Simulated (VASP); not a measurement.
Computed with r2SCAN meta-GGA, VASP's PBE PAW potentials (set 64) (plane waves; VASP).

Input for VASP

### POSCAR
```
CuF
1.0
  0.0000000000   2.3684228256   2.3684228256
  2.3684228256   0.0000000000   2.3684228256
  2.3684228256   2.3684228256   0.0000000000
Cu F
1 1
Direct
  0.0000000000   1.0000000000   1.0000000000
  0.2500000000   0.2500000000   0.2500000000
```

File KPOINTS:
```
K-points
0
Gamma
 12 12 12
0 0 0
```

**INCAR**
```
# general
SYSTEM   =  CuF
PREC     =  Accurate
ENCUT    =  520   # plane-wave cut-off (eV)
LREAL    =  .False.
LASPH    =  .True.

# electronic loop
EDIFF    =  1E-6   # SCF stop (eV)
NELM     =  100   # most electronic steps
ALGO     =  Normal   # blocked Davidson
LMAXMIX  =  4   # l cut-off of mixed one-centre charges
LMIXTAU  =  .True.

# smearing
ISMEAR   =  1   # Methfessel-Paxton
SIGMA    =  0.1   # width (eV)

# functional
METAGGA  =  R2SCAN

# ions
IBRION   =  2
NSW      =  60   # most ionic steps
ISIF     =  3   # ions, shape and volume
EDIFFG   =  -0.01   # ionic stop

# output
LWAVE    =  .False.
LCHARG   =  .False.
```

POTCAR, in this order: Cu F (PBE.64 set). Program: vasp_std.

What VASP printed:

### OUTCAR
```
 ion  position               nearest neighbor table
   1  0.000  0.000  0.000-   2 2.05   2 2.05   2 2.05   2 2.05
   2  0.250  0.250  0.250-   1 2.05   1 2.05   1 2.05   1 2.05
  LATTYP: Found a face centered cubic cell.
 ALAT       =     4.7368456512
 Subroutine PRICEL returns:
 Original cell was already a primitive cell.
 Subroutine GETGRP returns: Found 24 space group operations
The static configuration has the point symmetry T_d .
The dynamic configuration has the point symmetry T_d .
 Subroutine INISYM returns: Found 24 space group operations
 Subroutine IBZKPT returns following result:
 Found     72 irreducible k-points:

 Following reciprocal coordinates:
            Coordinates               Weight
  0.000000  0.000000  0.000000      1.000000
  0.083333  0.000000  0.000000      8.000000
  0.166667  0.000000  0.000000      8.000000
  0.250000  0.000000  0.000000      8.000000
  0.333333  0.000000  0.000000      8.000000
  0.416667  0.000000  0.000000      8.000000
  0.500000  0.000000  0.000000      4.000000
  0.083333  0.083333  0.000000      6.000000
  0.166667  0.083333  0.000000     24.000000
  0.250000  0.083333  0.000000     24.000000
  0.333333  0.083333  0.000000     24.000000
  0.416667  0.083333  0.000000     24.000000
  0.500000  0.083333  0.000000     24.000000
 -0.416667  0.083333  0.000000     24.000000
 -0.333333  0.083333  0.000000     24.000000
 -0.250000  0.083333  0.000000     24.000000
 -0.166667  0.083333  0.000000     24.000000
 -0.083333  0.083333  0.000000     12.000000
  0.166667  0.166667  0.000000      6.000000
  0.250000  0.166667  0.000000     24.000000
  0.333333  0.166667  0.000000     24.000000
  0.416667  0.166667  0.000000     24.000000
  0.500000  0.166667  0.000000     24.000000
 -0.416667  0.166667  0.000000     24.000000
 -0.333333  0.166667  0.000000     24.000000
 -0.250000  0.166667  0.000000     24.000000
 -0.166667  0.166667  0.000000     12.000000
  0.250000  0.250000  0.000000      6.000000
  0.333333  0.250000  0.000000     24.000000
  0.416667  0.250000  0.000000     24.000000
  0.500000  0.250000  0.000000     24.000000
 -0.416667  0.250000  0.000000     24.000000
 -0.333333  0.250000  0.000000     24.000000
 -0.250000  0.250000  0.000000     12.000000
  0.333333  0.333333  0.000000      6.000000
  0.416667  0.333333  0.000000     24.000000
  0.500000  0.333333  0.000000     24.000000
 -0.416667  0.333333  0.000000     24.000000
 -0.333333  0.333333  0.000000     12.000000
  0.416667  0.416667  0.000000      6.000000
   k-points           NKPTS =     72   k-points in BZ     NKDIM =     72   number of bands    NBANDS=     13
   number of dos      NEDOS =    301   number of ions     NIONS =      2
   total plane-waves  NPLWV =  21952
   dimension x,y,z NGX =    28 NGY =   28 NGZ =   28
   dimension x,y,z NGXF=    56 NGYF=   56 NGZF=   56
   ions per type =               1   1
   PREC   = accura    normal or accurate (medium, high low for compatibility)
   ISTART =      0    job   : 0-new  1-cont  2-samecut
   ICHARG =      2    charge: 1-file 2-atom 10-const
   ISPIN  =      1    spin polarized calculation?
   LNONCOLLINEAR =      F non collinear calculations
   LSORBIT =      F    spin-orbit coupling
   INIWAV =      1    electr: 0-lowe 1-rand  2-diag
   ENCUT  =  520.0 eV  38.22 Ry    6.18 a.u.   6.23  6.23  6.23*2*pi/ulx,y,z
   NELM   =    100;   NELMIN=  2; NELMDL= -5     # of ELM steps
   EDIFF  = 0.1E-05   stopping-criterion for ELM
   LREAL  =      F    real-space projection
   NLSPLINE    = F    spline interpolate recip. space projectors
   LMAXMIX     =    4 max onsite mixed and CHGCAR
...
```

OSZICAR:
```
       N       E                     dE             d eps       ncg     rms          rms(c)
DAV:   1     0.125422386493E+03    0.12542E+03   -0.97618E+03  1914   0.203E+03
DAV:   2    -0.960235118979E+01   -0.13502E+03   -0.12503E+03  1915   0.363E+02
DAV:   3    -0.205144938819E+02   -0.10912E+02   -0.10667E+02  2288   0.117E+02
DAV:   4    -0.206921796078E+02   -0.17769E+00   -0.17739E+00  2032   0.145E+01
DAV:   5    -0.206958996458E+02   -0.37200E-02   -0.37200E-02  2470   0.220E+00    0.545E+00
DAV:   6    -0.166482598159E+02    0.40476E+01   -0.84089E+00  1912   0.779E+01    0.609E+00
DAV:   7    -0.157773150308E+02    0.87094E+00   -0.27268E+00  2107   0.431E+01    0.175E+00
DAV:   8    -0.158004756850E+02   -0.23161E-01   -0.25736E-01  2257   0.113E+01    0.659E-01
DAV:   9    -0.157317883593E+02    0.68687E-01   -0.53212E-02  2392   0.380E+00    0.154E-01
DAV:  10    -0.157950293594E+02   -0.63241E-01   -0.60672E-02  2047   0.366E+00    0.465E-01
DAV:  11    -0.157965732514E+02   -0.15439E-02   -0.45808E-03  2717   0.174E+00    0.252E-01
DAV:  12    -0.157963082507E+02    0.26500E-03   -0.43123E-03  2212   0.135E+00    0.555E-02
DAV:  13    -0.157966227076E+02   -0.31446E-03   -0.64570E-04  2357   0.513E-01    0.496E-02
DAV:  14    -0.157967964251E+02   -0.17372E-03   -0.44729E-04  2172   0.443E-01    0.158E-02
DAV:  15    -0.157968178194E+02   -0.21394E-04   -0.34537E-05  2189   0.150E-01    0.225E-03
DAV:  16    -0.157968223785E+02   -0.45590E-05   -0.66978E-06  2504   0.446E-02    0.666E-03
DAV:  17    -0.157968219301E+02    0.44838E-06   -0.40582E-06  1877   0.545E-02
   1 F= -.15796822E+02 E0= -.15796946E+02  d E =-.157968E+02
       N       E                     dE             d eps       ncg     rms          rms(c)
DAV:   1    -0.161199390270E+02   -0.32312E+00   -0.48786E+00  1872   0.478E+01    0.448E+00
DAV:   2    -0.158737024007E+02    0.24624E+00   -0.24925E+00  1872   0.318E+01    0.168E+00
DAV:   3    -0.158163762882E+02    0.57326E-01   -0.39374E-01  1877   0.180E+01    0.964E-01
DAV:   4    -0.158062181235E+02    0.10158E-01   -0.16753E-02  2132   0.386E+00    0.409E-01
DAV:   5    -0.158027115712E+02    0.35066E-02   -0.34125E-03  2822   0.162E+00    0.886E-02
DAV:   6    -0.158028765426E+02   -0.16497E-03   -0.71389E-04  2400   0.499E-01    0.553E-02
DAV:   7    -0.158029884369E+02   -0.11189E-03   -0.79117E-05  2663   0.146E-01    0.309E-02
DAV:   8    -0.158029792262E+02    0.92107E-05   -0.24580E-05  2232   0.113E-01    0.129E-02
DAV:   9    -0.158030025619E+02   -0.23336E-04   -0.12104E-05  2239   0.430E-02    0.386E-03
DAV:  10    -0.158030027931E+02   -0.23122E-06   -0.35794E-07   981   0.844E-03
   2 F= -.15803003E+02 E0= -.15803223E+02  d E =-.618086E-02
       N       E                     dE             d eps       ncg     rms          rms(c)
DAV:   1    -0.158070879292E+02   -0.40854E-02   -0.59693E-02  1872   0.510E+00    0.526E-01
DAV:   2    -0.158044682079E+02    0.26197E-02   -0.30014E-02  1872   0.410E+00    0.253E-01
DAV:   3    -0.158031347452E+02    0.13335E-02   -0.71252E-03  1872   0.244E+00    0.101E-01
DAV:   4    -0.158030320681E+02    0.10268E-03   -0.20110E-04  2218   0.367E-01    0.444E-02
DAV:   5    -0.158029937683E+02    0.38300E-04   -0.41194E-05  2848   0.160E-01    0.117E-02
DAV:   6    -0.158029972916E+02   -0.35233E-05   -0.13279E-05  2421   0.630E-02    0.636E-03
DAV:   7    -0.158029997841E+02   -0.24924E-05   -0.25126E-06  1898   0.292E-02    0.165E-03
DAV:   8    -0.158029994575E+02    0.32659E-06   -0.33560E-07   936   0.121E-02
   3 F= -.15802999E+02 E0= -.15803208E+02  d E =-.617753E-02
       N       E                     dE             d eps       ncg     rms          rms(c)
DAV:   1    -0.158038664557E+02   -0.86667E-03   -0.12156E-02  1872   0.232E+00    0.240E-01
DAV:   2    -0.158033607026E+02    0.50575E-03   -0.61890E-03  1872   0.187E+00    0.118E-01
DAV:   3    -0.158030526149E+02    0.30809E-03   -0.15148E-03  1872   0.112E+00    0.450E-02
DAV:   4    -0.158030316433E+02    0.20972E-04   -0.40393E-05  2225   0.164E-01    0.200E-02
DAV:   5    -0.158030216847E+02    0.99586E-05   -0.84829E-06  2833   0.715E-02    0.548E-03
DAV:   6    -0.158030216599E+02    0.24864E-07   -0.20127E-06  1450   0.292E-02
   4 F= -.15803022E+02 E0= -.15803235E+02  d E =-.619973E-02
       N       E                     dE             d eps       ncg     rms          rms(c)
DAV:   1    -0.158031351655E+02   -0.11348E-03   -0.16813E-03  1896   0.857E-01    0.898E-02
DAV:   2    -0.158030571620E+02    0.78003E-04   -0.86404E-04  1872   0.698E-01    0.439E-02
DAV:   3    -0.158030211772E+02    0.35985E-04   -0.21157E-04  1872   0.420E-01    0.171E-02
DAV:   4    -0.158030183146E+02    0.28626E-05   -0.57578E-06  2112   0.618E-02    0.761E-03
DAV:   5    -0.158030175224E+02    0.79218E-06   -0.72400E-07  1432   0.276E-02
   5 F= -.15803018E+02 E0= -.15803229E+02  d E =-.619559E-02
```

### OUTCAR
```
------------------------ aborting loop because EDIFF is reached ----------------------------------------
  FORCE on cell =-STRESS in cart. coord.  units (eV):
  Direction    XX          YY          ZZ          XY          YZ          ZX
  --------------------------------------------------------------------------------------
  Total        0.0135806      0.0135806      0.0135806     -0.0000000      0.0000000      0.0000000
  in kB        0.7955886      0.7955886      0.7955886     -0.0000000      0.0000000      0.0000000
  external PRESSURE =       0.7955886 kB  Pullay stress =       0.0000000 kB
  volume of cell :       27.35
      direct lattice vectors                 reciprocal lattice vectors
    -0.000000000  2.391317243  2.391317243    -0.209089782  0.209089782  0.209089782
     2.391317243 -0.000000000  2.391317243     0.209089782 -0.209089782  0.209089782
     2.391317243  2.391317243 -0.000000000     0.209089782  0.209089782 -0.209089782
 POSITION                                       TOTAL-FORCE (eV/Angst)
 -----------------------------------------------------------------------------------
      0.00000     -0.00000      0.00000        -0.000000     -0.000000      0.000000
      1.19566      1.19566      1.19566         0.000000      0.000000     -0.000000
 -----------------------------------------------------------------------------------
    total drift:                                0.000020      0.000020      0.000020
  FREE ENERGIE OF THE ION-ELECTRON SYSTEM (eV)
  ---------------------------------------------------
  free  energy   TOTEN  =       -15.8030175224 eV

  energy  without entropy=      -15.8036507427  energy(sigma->0) =      -15.80322860

 reached required accuracy - stopping structural energy minimisation
```
(Selected blocks of OUTCAR.)

CONTCAR:
```
CuF
   1.00000000000000
    -0.0000000000000000    2.3913172433497296    2.3913172433497296
     2.3913172433497296   -0.0000000000000000    2.3913172433497296
     2.3913172433497296    2.3913172433497296   -0.0000000000000000
  Cu              F
     1     1
Direct
     0.0000000000000000    0.0000000000000000    0.0000000000000000
     0.2500000000000000    0.2500000000000000    0.2500000000000000
```

**OUTCAR**
```
 val. band max:        2.9000643067   @ k =   0.1667   0.0000   0.0000

 cond. band min:       2.9104596251   @ k =  -0.0833   0.0833   0.0000


 Fermi energy:         2.9089888474

 k-point     1 :       0.0000    0.0000    0.0000
  band No.  band energies     occupation
      1     -23.2746      2.00000
      2      -3.7115      2.00000
      3      -3.7115      2.00000
      4      -3.7115      2.00000
      5       1.5897      2.00000
      6       2.0131      2.00000
      7       2.0131      2.00000
      8       2.9219      0.78289
      9       2.9220      0.78164
     10       2.9220      0.78163
     11      16.3284      0.00000
     12      16.3285      0.00000
     13      16.3285      0.00000

 k-point     2 :       0.0833    0.0000    0.0000
  band No.  band energies     occupation
      1     -23.2639      2.00000
      2      -3.8146      2.00000
      3      -3.7080      2.00000
      4      -3.7080      2.00000
      5       1.8298      2.00000
      6       2.0059      2.00000
      7       2.0059      2.00000
      8       2.8820      1.43915
      9       2.9135      0.92376
     10       2.9136      0.92258
     11      15.5133      0.00000
     12      16.3432      0.00000
     13      16.3433      0.00000

 k-point     3 :       0.1667    0.0000    0.0000
  band No.  band energies     occupation
      1     -23.2351      2.00000
      2      -4.0597      2.00000
      3      -3.6989      2.00000
      4      -3.6989      2.00000
      5       1.9931      2.00000
      6       1.9931      2.00000
      7       2.3520      2.00000
      8       2.8842      1.40507
      9       2.8843      1.40391
     10       2.9001      1.15039
     11      13.8605      0.00000
     12      16.3433      0.00000
     13      16.3435      0.00000

 k-point     4 :       0.2500    0.0000    0.0000
  band No.  band energies     occupation
      1     -23.1958      2.00000
      2      -4.3322      2.00000
      3      -3.6876      2.00000
...
```

Energy and stress use the plane-wave basis of the starting cell.

The structure was generated: CuF was put into the zinc blende type (F-43m), which need not be its known phase. This run relaxes it. Symmetry was kept, so distortions that lower it aren't found. The start is the result of an earlier pass.
